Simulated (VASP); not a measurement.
## How k-mesh and smearing change a VASP run on Pd (Palladium)

How sensitive are energy and pressure of Pd (Palladium) to the k-mesh and smearing? The series runs use LDA. The k-mesh tried: 3 3 3; 4 4 4; 5 5 5; 7 7 7; 8 8 8; 12 12 12; 14 14 14; 18 18 18. The smearing tried: ISMEAR = 0, SIGMA = 0.01; ISMEAR = 0, SIGMA = 0.05; ISMEAR = 0, SIGMA = 0.1; ISMEAR = 0, SIGMA = 0.2; ISMEAR = 0, SIGMA = 0.5; ISMEAR = 2, SIGMA = 0.01; ISMEAR = 2, SIGMA = 0.05; ISMEAR = 2, SIGMA = 0.1; ISMEAR = 2, SIGMA = 0.2; ISMEAR = 2, SIGMA = 0.5; ISMEAR = -5. The start is a cell from a database of measured crystal structures.

Method: LDA; plane waves and PAW (Pd), in VASP 6.6.1.

### 1. The structure

It takes space group Fm-3m (No. 225, cubic). The conventional cell has a = 3.893 Å, b = 3.893 Å, c = 3.893 Å, α = 90.00°, β = 90.00°, γ = 90.00°. Nearest to Pd lie 12 Pd at 2.75 Å.

Structure file:

```cif
data_structure
_symmetry_space_group_name_H-M 'Fm-3m'
_symmetry_Int_Tables_number 225
_cell_length_a 3.8930
_cell_length_b 3.8930
_cell_length_c 3.8930
_cell_angle_alpha 90.000
_cell_angle_beta 90.000
_cell_angle_gamma 90.000
_cell_volume 59.00
loop_
_atom_site_label
_atom_site_type_symbol
_atom_site_symmetry_multiplicity
_atom_site_Wyckoff_symbol
_atom_site_fract_x
_atom_site_fract_y
_atom_site_fract_z
_atom_site_occupancy
Pd1 Pd 4 a 0.00000 0.00000 0.00000 1
```

### 2. K-mesh: 3 3 3

The sum over the zone converges with the mesh, fast for insulators and slowly for metals. LDA, the lowest rung, knows the local density alone.

Input file INCAR:

```
SYSTEM = Pd
PREC = Accurate
ENCUT = 400
EDIFF = 1E-06
NELM = 100
ISMEAR = -1
SIGMA = 0.05
LREAL = .FALSE.
ALGO = Normal
GGA = CA
NBANDS = 11
LORBIT = 11
LWAVE = .FALSE.
LCHARG = .FALSE.
KPAR = 2
ISIF = 2
```

Input file POSCAR:

```
Pd
1.0
    0.0000000000      1.9465000000      1.9465000000
    1.9465000000      0.0000000000      1.9465000000
    1.9465000000      1.9465000000      0.0000000000
Pd
1
Direct
    0.0000000000      0.0000000000      0.0000000000
```

Input file KPOINTS:

```
Automatic mesh
0
Gamma
3 3 3
0 0 0
```

Potentials, in the order of the species: Pd (PBE family, release 64).

On the command line:

```sh
mpirun -np 2 vasp_std
```

Log:

```text
[banner, memory and clock lines left out]
running    2 mpi-ranks, on    1 nodes
 distrk:  each k-point on    1 cores,    2 groups
 distr:  one band on    1 cores,    1 groups

 POSCAR found type information on POSCAR Pd
 POSCAR found :  1 types and       1 ions
|                                                                             |
|               ----> ADVICE to this user running VASP <----                  |
|                                                                             |
|     You enforced a specific xc type in the INCAR file but a different       |
|     [... a line on the potential file left out ...]
|     I HOPE YOU KNOW WHAT YOU ARE DOING!                                     |
|                                                                             |

 LDA part: xc-table for (Slater(with rela. corr.)+CA(PZ))
 , standard interpolation
 POSCAR, INCAR and KPOINTS ok, starting setup
 FFT: planning ... GRIDC
 FFT: planning ... GRID_SOFT
 FFT: planning ... GRID
 WAVECAR not read
 entering main loop
       N       E                     dE             d eps       ncg     rms          rms(c)
DAV:   1     0.370500910188E+02    0.37050E+02   -0.47564E+03    88   0.700E+02
DAV:   2    -0.588439449344E+01   -0.42934E+02   -0.42232E+02   100   0.165E+02
DAV:   3    -0.638769617145E+01   -0.50330E+00   -0.49869E+00   111   0.184E+01
DAV:   4    -0.638947170422E+01   -0.17755E-02   -0.17754E-02   106   0.116E+00
DAV:   5    -0.638949074761E+01   -0.19043E-04   -0.19044E-04   100   0.112E-01    0.934E+00
DAV:   6    -0.570832064854E+01    0.68117E+00   -0.23505E+00   103   0.138E+01    0.425E+00
DAV:   7    -0.569163320792E+01    0.16687E-01   -0.64197E-02   106   0.205E+00    0.241E+00
DAV:   8    -0.569008589994E+01    0.15473E-02   -0.12148E-01   109   0.160E+00    0.989E-01
DAV:   9    -0.568095155195E+01    0.91343E-02   -0.22258E-02   109   0.134E+00    0.637E-02
DAV:  10    -0.568085519606E+01    0.96356E-04   -0.68079E-05   109   0.973E-02    0.929E-02
DAV:  11    -0.568088357393E+01   -0.28378E-04   -0.44086E-05   112   0.440E-02    0.943E-02
DAV:  12    -0.568081396818E+01    0.69606E-04   -0.22460E-04   112   0.121E-01    0.579E-03
DAV:  13    -0.568081349904E+01    0.46914E-06   -0.49674E-07    76   0.804E-03
   1 F= -.56808135E+01 E0= -.56489728E+01  d E =-.636814E-01
```

The job ended after 2 s (2 MPI ranks of AMD EPYC 7571, shared host; peak memory 0.16 GiB).

The logs omit lines about the potential files and the build; timing stands in the text.

From OUTCAR (step 2):

```text
ion  position               nearest neighbor table
   1  0.000  0.000  0.000-

  LATTYP: Found a face centered cubic cell.
 ALAT       =     3.8930000000

 Subroutine GETGRP returns: Found 48 space group operations
 (whereof 48 operations were pure point group operations)

The static configuration has the point symmetry O_h .

 Found      4 irreducible k-points:

   k-points           NKPTS =      4   k-points in BZ     NKDIM =      4   number of bands    NBANDS=     11

   dimension x,y,z NGX =    18 NGY =   18 NGZ =   18
   dimension x,y,z NGXF=    36 NGYF=   36 NGZF=   36

   ENCUT  =  400.0 eV  29.40 Ry    5.42 a.u.   4.49  4.49  4.49*2*pi/ulx,y,z

   NELECT =      10.0000    total number of electrons

 k-points in reciprocal lattice and weights: Automatic mesh
   0.00000000  0.00000000  0.00000000       0.037
   0.33333333  0.00000000  0.00000000       0.296
   0.33333333  0.33333333  0.00000000       0.222
  -0.33333333  0.33333333  0.00000000       0.444

 average (electrostatic) potential at core
       1 -70.5802

 E-fermi :   8.9662

 k-point     1 :       0.0000    0.0000    0.0000
  band No.  band energies     occupation
    ...
      2       6.5762      2.00000
      3       6.5762      2.00000
      4       6.5762      2.00000
      5       8.1614      2.00000
      6       8.1614      2.00000
      7      26.6580      0.00000
      8      31.3418      0.00000
      9      31.3418      0.00000
     10      31.3418      0.00000
     11      35.2381      0.00000

 k-point     2 :       0.3333    0.0000    0.0000
  band No.  band energies     occupation
    ...
      2       6.7151      2.00000
      3       6.7151      2.00000
      4       7.6675      2.00000
      5       8.7929      1.93948
      6       8.7929      1.93948
      7      20.8491      0.00000
      8      26.9497      0.00000
      9      32.1143      0.00000
     10      32.1143      0.00000
     11      35.2410      0.00000

 k-point     3 :       0.3333    0.3333    0.0000
  band No.  band energies     occupation
      1       4.4739      2.00000
      2       4.7956      2.00000
      3       8.6971      1.99085
      4       8.6971      1.99085
      5       9.0228      0.48741
      6       9.0309      0.43082
      7      25.0277      0.00000
      8      25.0277      0.00000
      9      25.2891      0.00000
    ...

  Total        0.3359267      0.3359267      0.3359267      0.0000000     -0.0000000     -0.0000000
  in kB       36.4889965     36.4889965     36.4889965      0.0000000     -0.0000000     -0.0000000
  external PRESSURE =      36.4889965 kB  Pullay stress =       0.0000000 kB

  energy-cutoff  :      400.00
  volume of cell :       14.75
      direct lattice vectors                 reciprocal lattice vectors
     0.000000000  1.946500000  1.946500000    -0.256871307  0.256871307  0.256871307
     1.946500000  0.000000000  1.946500000     0.256871307 -0.256871307  0.256871307
     1.946500000  1.946500000  0.000000000     0.256871307  0.256871307 -0.256871307

 POSITION                                       TOTAL-FORCE (eV/Angst)
 -----------------------------------------------------------------------------------
      0.00000      0.00000      0.00000         0.000000      0.000000      0.000000
 -----------------------------------------------------------------------------------
    total drift:                                0.000000     -0.000000      0.000000

  FREE ENERGIE OF THE ION-ELECTRON SYSTEM (eV)
  ---------------------------------------------------
  free  energy   TOTEN  =        -5.6808134990 eV

  energy  without entropy=       -5.6171321397  energy(sigma->0) =       -5.64897282

 total charge
# of ion       s       p       d       tot
------------------------------------------
    1        0.463   0.546   8.400   9.409

[... 1 further part left out ...]
```

The PAW data sets were made with PBE, though LDA sets exist; this is a small mismatch.

This step gave:

| Quantity | Value |
| --- | --- |
| SCF cycles | 13 |
| electrons | 10 |
| bands | 11 |
| irreducible k-points | 4 |
| symmetry operations | 48 |
| free energy (TOTEN) | -5.681 eV |
| energy at zero smearing | -5.649 eV |
| Fermi energy | 8.966 eV |
| pressure | 3.649 GPa |
| metallic | yes |

The series starts at -5.6490 eV an atom and 3.65 GPa, after 13 cycles in 2 s.

### 3. K-mesh: 4 4 4

INCAR is that of step 2.

POSCAR is that of step 2.

Input file KPOINTS:

```
Automatic mesh
0
Gamma
4 4 4
0 0 0
```

On the command line:

```sh
mpirun -np 2 vasp_std
```

Log:

```text
[banner, memory and clock lines left out]
running    2 mpi-ranks, on    1 nodes
[...]
[... a notice as in an earlier step ...]

 LDA part: xc-table for (Slater(with rela. corr.)+CA(PZ))
 , standard interpolation
 POSCAR, INCAR and KPOINTS ok, starting setup
[...]
entering main loop
       N       E                     dE             d eps       ncg     rms          rms(c)
DAV:   1     0.318850552452E+02    0.31885E+02   -0.40460E+03   176   0.645E+02
DAV:   2    -0.661132208798E+01   -0.38496E+02   -0.36883E+02   197   0.157E+02
DAV:   3    -0.710436089034E+01   -0.49304E+00   -0.49237E+00   220   0.185E+01
DAV:   4    -0.710719126960E+01   -0.28304E-02   -0.28302E-02   206   0.148E+00
[...]
DAV:   9    -0.666385014232E+01    0.90853E-04   -0.78832E-04   220   0.230E-01    0.260E-02
DAV:  10    -0.666384624203E+01    0.39003E-05   -0.17182E-05   239   0.367E-02    0.665E-03
DAV:  11    -0.666384587077E+01    0.37126E-06   -0.25988E-06   176   0.144E-02
   1 F= -.66638459E+01 E0= -.66525901E+01  d E =-.225115E-01
```

Wall time 2.8 s (2 MPI ranks); peak memory 0.16 GiB; 3.2 s of CPU time.

OUTCAR, selected parts (step 3):

```text
  Total       -0.7634779     -0.7634779     -0.7634779     -0.0000000      0.0000000      0.0000000
  in kB      -82.9304086    -82.9304086    -82.9304086     -0.0000000      0.0000000      0.0000000
  external PRESSURE =     -82.9304086 kB  Pullay stress =       0.0000000 kB

 POSITION                                       TOTAL-FORCE (eV/Angst)
 -----------------------------------------------------------------------------------
      0.00000      0.00000      0.00000         0.000000     -0.000000      0.000000
 -----------------------------------------------------------------------------------
    total drift:                                0.000000     -0.000000      0.000000

  FREE ENERGIE OF THE ION-ELECTRON SYSTEM (eV)
  ---------------------------------------------------
  free  energy   TOTEN  =        -6.6638458708 eV

  energy  without entropy=       -6.6413343860  energy(sigma->0) =       -6.65259013

[... 1 part as in an earlier step ...]

[... 2 further parts left out ...]
[key lines of the parts left out:]
E-fermi :   9.7203
```

Against the run before the energy moves by -1003.62 meV an atom and the pressure by -11.94 GPa, after 11 cycles in 2.8 s.

### 4. K-mesh: 5 5 5

INCAR is that of step 3.

POSCAR is that of step 3.

Input file KPOINTS:

```
Automatic mesh
0
Gamma
5 5 5
0 0 0
```

On the command line:

```sh
mpirun -np 2 vasp_std
```

Log:

```text
[... set-up lines as in an earlier step ...]
 entering main loop
       N       E                     dE             d eps       ncg     rms          rms(c)
DAV:   1     0.342209508073E+02    0.34221E+02   -0.43009E+03   236   0.667E+02
DAV:   2    -0.626975395955E+01   -0.40491E+02   -0.39514E+02   250   0.165E+02
DAV:   3    -0.679167654259E+01   -0.52192E+00   -0.51979E+00   273   0.195E+01
DAV:   4    -0.679405518226E+01   -0.23786E-02   -0.23784E-02   262   0.145E+00
[...]
DAV:   9    -0.636239936355E+01    0.39624E-04   -0.16440E-04   292   0.112E-01    0.130E-02
DAV:  10    -0.636240351470E+01   -0.41511E-05   -0.52937E-06   279   0.115E-02    0.819E-03
DAV:  11    -0.636240342021E+01    0.94497E-07   -0.21117E-07   185   0.369E-03
   1 F= -.63624034E+01 E0= -.63461306E+01  d E =-.325457E-01
```

It took 3.2 s on 2 MPI ranks; peak memory 0.16 GiB; 3.7 s of CPU time.

Parts of OUTCAR (step 4):

```text
  Total       -0.5083000     -0.5083000     -0.5083000      0.0000000      0.0000000     -0.0000000
  in kB      -55.2125072    -55.2125072    -55.2125072      0.0000000      0.0000000     -0.0000000
  external PRESSURE =     -55.2125072 kB  Pullay stress =       0.0000000 kB

 POSITION                                       TOTAL-FORCE (eV/Angst)
 -----------------------------------------------------------------------------------
      0.00000      0.00000      0.00000        -0.000000      0.000000      0.000000
 -----------------------------------------------------------------------------------
    total drift:                                0.000000     -0.000000      0.000000

  FREE ENERGIE OF THE ION-ELECTRON SYSTEM (eV)
  ---------------------------------------------------
  free  energy   TOTEN  =        -6.3624034202 eV

  energy  without entropy=       -6.3298577068  energy(sigma->0) =       -6.34613056

[... 1 part as in an earlier step ...]

[... 2 further parts left out ...]
[key lines of the parts left out:]
E-fermi :   9.4376
```

Against the run before the energy moves by +306.46 meV an atom and the pressure by +2.77 GPa, after 11 cycles in 3.2 s.

### 5. K-mesh: 7 7 7

INCAR is that of step 4.

POSCAR is that of step 4.

Input file KPOINTS:

```
Automatic mesh
0
Gamma
7 7 7
0 0 0
```

On the command line:

```sh
mpirun -np 2 vasp_std
```

Log:

```text
[... set-up lines as in an earlier step ...]
 entering main loop
       N       E                     dE             d eps       ncg     rms          rms(c)
DAV:   1     0.330771711722E+02    0.33077E+02   -0.42366E+03   440   0.666E+02
DAV:   2    -0.648949808924E+01   -0.39567E+02   -0.38348E+02   500   0.160E+02
DAV:   3    -0.699120501487E+01   -0.50171E+00   -0.50077E+00   520   0.188E+01
DAV:   4    -0.699355286565E+01   -0.23479E-02   -0.23477E-02   515   0.139E+00
[...]
DAV:  10    -0.652232722658E+01   -0.61695E-05   -0.23339E-05   561   0.273E-02    0.300E-02
DAV:  11    -0.652231809172E+01    0.91349E-05   -0.40210E-05   554   0.539E-02    0.134E-03
DAV:  12    -0.652231805346E+01    0.38262E-07   -0.16397E-07   346   0.389E-03
   1 F= -.65223181E+01 E0= -.65097148E+01  d E =-.252065E-01
```

Elapsed: 4.4 s, on 2 MPI ranks; peak memory 0.16 GiB.

From OUTCAR (step 5):

```text
  Total       -0.6944402     -0.6944402     -0.6944402      0.0000000      0.0000000     -0.0000000
  in kB      -75.4314056    -75.4314056    -75.4314056      0.0000000      0.0000000     -0.0000000
  external PRESSURE =     -75.4314056 kB  Pullay stress =       0.0000000 kB

  FREE ENERGIE OF THE ION-ELECTRON SYSTEM (eV)
  ---------------------------------------------------
  free  energy   TOTEN  =        -6.5223180535 eV

  energy  without entropy=       -6.4971115856  energy(sigma->0) =       -6.50971482

[... 2 parts as in an earlier step ...]

[... 2 further parts left out ...]
[key lines of the parts left out:]
E-fermi :   9.5379
```

Against the run before the energy moves by -163.58 meV an atom and the pressure by -2.02 GPa, after 12 cycles in 4.4 s.

### 6. K-mesh: 8 8 8

INCAR is that of step 5.

POSCAR is that of step 5.

Input file KPOINTS:

```
Automatic mesh
0
Gamma
8 8 8
0 0 0
```

On the command line:

```sh
mpirun -np 2 vasp_std
```

Log:

```text
[... set-up lines as in an earlier step ...]
 entering main loop
       N       E                     dE             d eps       ncg     rms          rms(c)
DAV:   1     0.342439067357E+02    0.34244E+02   -0.43558E+03   646   0.671E+02
DAV:   2    -0.652883063050E+01   -0.40773E+02   -0.39419E+02   737   0.164E+02
DAV:   3    -0.696082106198E+01   -0.43199E+00   -0.43055E+00   763   0.180E+01
DAV:   4    -0.696288892274E+01   -0.20679E-02   -0.20676E-02   755   0.130E+00
[...]
DAV:   9    -0.649204305313E+01    0.48665E-04   -0.27556E-04   891   0.130E-01    0.153E-02
DAV:  10    -0.649204732928E+01   -0.42762E-05   -0.36797E-06   783   0.103E-02    0.113E-02
DAV:  11    -0.649204701646E+01    0.31282E-06   -0.89630E-07   550   0.721E-03
   1 F= -.64920470E+01 E0= -.64825939E+01  d E =-.189061E-01
```

Wall time 4.4 s (2 MPI ranks); peak memory 0.16 GiB; 6 s of CPU time.

Parts of OUTCAR (step 6):

```text
  Total       -0.6764544     -0.6764544     -0.6764544     -0.0000000      0.0000000     -0.0000000
  in kB      -73.4777549    -73.4777549    -73.4777549     -0.0000000      0.0000000     -0.0000000
  external PRESSURE =     -73.4777549 kB  Pullay stress =       0.0000000 kB

 POSITION                                       TOTAL-FORCE (eV/Angst)
 -----------------------------------------------------------------------------------
      0.00000      0.00000      0.00000         0.000000      0.000000      0.000000
 -----------------------------------------------------------------------------------
    total drift:                                0.000000      0.000000      0.000000

  FREE ENERGIE OF THE ION-ELECTRON SYSTEM (eV)
  ---------------------------------------------------
  free  energy   TOTEN  =        -6.4920470165 eV

  energy  without entropy=       -6.4731408783  energy(sigma->0) =       -6.48259395

[... 1 part as in an earlier step ...]

[... 2 further parts left out ...]
[key lines of the parts left out:]
E-fermi :   9.5734
```

Against the run before the energy moves by +27.12 meV an atom and the pressure by +0.20 GPa, after 11 cycles in 4.4 s.

### 7. K-mesh: 12 12 12

INCAR is that of step 6.

POSCAR is that of step 6.

Input file KPOINTS:

```
Automatic mesh
0
Gamma
12 12 12
0 0 0
```

On the command line:

```sh
mpirun -np 2 vasp_std
```

Log:

```text
[... set-up lines as in an earlier step ...]
 entering main loop
       N       E                     dE             d eps       ncg     rms          rms(c)
DAV:   1     0.333958654007E+02    0.33396E+02   -0.43490E+03  1608   0.680E+02
DAV:   2    -0.653308042479E+01   -0.39929E+02   -0.38045E+02  1806   0.162E+02
DAV:   3    -0.700182329668E+01   -0.46874E+00   -0.46775E+00  1902   0.185E+01
DAV:   4    -0.700404832145E+01   -0.22250E-02   -0.22247E-02  1959   0.135E+00
[...]
DAV:   9    -0.652206256172E+01    0.86834E-04   -0.31608E-04  2142   0.153E-01    0.154E-02
DAV:  10    -0.652206741293E+01   -0.48512E-05   -0.36399E-06  1988   0.112E-02    0.131E-02
DAV:  11    -0.652206717449E+01    0.23844E-06   -0.18675E-07  1320   0.419E-03
   1 F= -.65220672E+01 E0= -.65122812E+01  d E =-.195720E-01
```

Run time: 8.4 s. Hardware: 2 MPI ranks; peak memory 0.18 GiB.

Parts of OUTCAR (step 7):

```text
  Total       -0.7799355     -0.7799355     -0.7799355      0.0000000      0.0000000      0.0000000
  in kB      -84.7180663    -84.7180663    -84.7180663      0.0000000      0.0000000      0.0000000
  external PRESSURE =     -84.7180663 kB  Pullay stress =       0.0000000 kB

 POSITION                                       TOTAL-FORCE (eV/Angst)
 -----------------------------------------------------------------------------------
      0.00000      0.00000      0.00000        -0.000000     -0.000000      0.000000
 -----------------------------------------------------------------------------------
    total drift:                                0.000000     -0.000000      0.000000

  FREE ENERGIE OF THE ION-ELECTRON SYSTEM (eV)
  ---------------------------------------------------
  free  energy   TOTEN  =        -6.5220671745 eV

  energy  without entropy=       -6.5024951961  energy(sigma->0) =       -6.51228119

[... 1 part as in an earlier step ...]

[... 2 further parts left out ...]
[key lines of the parts left out:]
E-fermi :   9.4383
```

Against the run before the energy moves by -29.69 meV an atom and the pressure by -1.12 GPa, after 11 cycles in 8.4 s.

### 8. K-mesh: 14 14 14

INCAR is that of step 7.

POSCAR is that of step 7.

Input file KPOINTS:

```
Automatic mesh
0
Gamma
14 14 14
0 0 0
```

On the command line:

```sh
mpirun -np 2 vasp_std
```

Log:

```text
[... set-up lines as in an earlier step ...]
 entering main loop
       N       E                     dE             d eps       ncg     rms          rms(c)
DAV:   1     0.335025456859E+02    0.33503E+02   -0.43458E+03  2304   0.681E+02
DAV:   2    -0.655289827817E+01   -0.40055E+02   -0.38806E+02  2621   0.161E+02
DAV:   3    -0.699571786459E+01   -0.44282E+00   -0.44096E+00  2714   0.181E+01
DAV:   4    -0.699779865210E+01   -0.20808E-02   -0.20805E-02  2760   0.130E+00
[...]
DAV:   9    -0.650818672010E+01    0.93021E-04   -0.44898E-04  3114   0.178E-01    0.171E-02
DAV:  10    -0.650819150376E+01   -0.47837E-05   -0.42208E-06  2897   0.171E-02    0.136E-02
DAV:  11    -0.650819124820E+01    0.25556E-06   -0.15857E-07  1922   0.411E-03
   1 F= -.65081912E+01 E0= -.64965617E+01  d E =-.232591E-01
```

It took 11 s on 2 MPI ranks; peak memory 0.18 GiB.

Parts of OUTCAR (step 8):

```text
  Total       -0.7370186     -0.7370186     -0.7370186      0.0000000      0.0000000     -0.0000000
  in kB      -80.0563565    -80.0563565    -80.0563565      0.0000000      0.0000000     -0.0000000
  external PRESSURE =     -80.0563565 kB  Pullay stress =       0.0000000 kB

  FREE ENERGIE OF THE ION-ELECTRON SYSTEM (eV)
  ---------------------------------------------------
  free  energy   TOTEN  =        -6.5081912482 eV

  energy  without entropy=       -6.4849321452  energy(sigma->0) =       -6.49656170

[... 2 parts as in an earlier step ...]

[... 2 further parts left out ...]
[key lines of the parts left out:]
E-fermi :   9.4683
```

Against the run before the energy moves by +15.72 meV an atom and the pressure by +0.47 GPa, after 11 cycles in 11 s.

(Continued in part 2 of 3.)

[Lines on the potential files, build, host, timing and source positions are cut from VASP's logs without a mark.]

[Logs are printed without paths, hosts, clocks, repeated set-up lines and the standing remarks that a program may print on its own settings, such as how far it seeks lower states.]

[Hosts, paths, dates, database ids (printed as entryN), source tags and the programs' standing remarks are cut or masked in the printed files.]

[A measured line is paired with the nearest computed mode of its activity, which favours agreement.]

[In band tables of VASP the shares of atoms and orbitals are scaled to a sum of 1 inside the atoms' spheres.]
